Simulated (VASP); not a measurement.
A convergence study with VASP on InP (space group no. 216 when undisturbed): a few settings are varied, all else stays as given below, so the limit is that of these other settings. One atom is moved off its site, so that forces are finite.

```xyz
2
Lattice="0.0000 2.9262 2.9262 2.9262 0.0000 2.9262 2.9262 2.9262 0.0000" Properties=species:S:1:pos:R:3 pbc="T T T"
In     0.0289     0.0289     0.0289
P      1.4631     1.4631     1.4631
```

All values below come from LDA (Ceperley-Alder, Perdew-Zunger), VASP's LDA PAW potentials (set 64) (plane waves; VASP). The last row used: 300 eV cut-off, 7×7×7 Γ-centred mesh, Fermi-Dirac smearing of 0.020 eV, potentials In_d P.

| setting | pressure (GPa) | irreducible k-points |
|---|---|---|
| NBANDS = 9 | -1.11 | 44 |
| NBANDS = 10 | -1.16 | 44 |
| NBANDS = 11 | -1.16 | 44 |
| NBANDS = 12 | -1.16 | 44 |
| NBANDS = 13 | -1.16 | 44 |
| NBANDS = 15 | -1.16 | 44 |
| NBANDS = 19 | -1.16 | 44 |
| NBANDS = 25 | -1.15 | 44 |
| NBANDS = 41 | -1.15 | 44 |

VASP warned of too few bands at NBANDS = 9.

Left out are rungs that failed or repeat a setting and relaxations that didn't move; long series are thinned to 24 rows.

The structure is a typed InP crystal (space group no. 216). The cell was not relaxed at this level, it is distorted from the ideal structure.
